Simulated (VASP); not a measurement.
Consider the following.

```cif
data_O2Zn2
_chemical_formula_sum 'Zn2 O2'
_space_group_name_H-M_alt 'P 1'
_space_group_IT_number 1
_cell_length_a 3.28598
_cell_length_b 3.28598
_cell_length_c 5.30473
_cell_angle_alpha 90.000
_cell_angle_beta 90.000
_cell_angle_gamma 120.000
loop_
_space_group_symop_operation_xyz
  'x, y, z'
loop_
_atom_site_label
_atom_site_type_symbol
_atom_site_fract_x
_atom_site_fract_y
_atom_site_fract_z
_atom_site_occupancy
Zn1 Zn 0.66667 0.33333 0.50125 1
Zn2 Zn 0.33333 0.66667 0.00125 1
O1 O 0.66667 0.33333 0.88075 1
O2 O 0.33333 0.66667 0.38075 1
```

Calculation: PBE GGA, VASP's PBE PAW potentials (set 64) (plane waves; VASP). Settings: 600 eV cut-off, 8×8×4 Γ-centred mesh, Gaussian smearing of 0.050 eV, potentials Zn O.

Each relaxation starts from this cell; other phases were not tried.

Task: The cell is relaxed at 20 GPa. What happens?

Result: The volume per atom goes from 12.40 to 11.00 Å³ (-11.3 %), and the cell becomes a = 3.1585 Å, b = 3.1585 Å, c = 5.0937 Å, α = 90.00°, β = 90.00°, γ = 120.00°, space group P6_3mc.

Task: The cell is relaxed at 30 GPa. What happens?

Result: The volume per atom goes from 12.40 to 10.54 Å³ (-15.0 %), and the cell becomes a = 3.1138 Å, b = 3.1138 Å, c = 5.0215 Å, α = 90.00°, β = 90.00°, γ = 120.00°, space group P6_3mc.

Failed runs are left out, and for metals the shear rows, which the mesh's noise covers.

The compound is ZnO in the wurtzite structure.
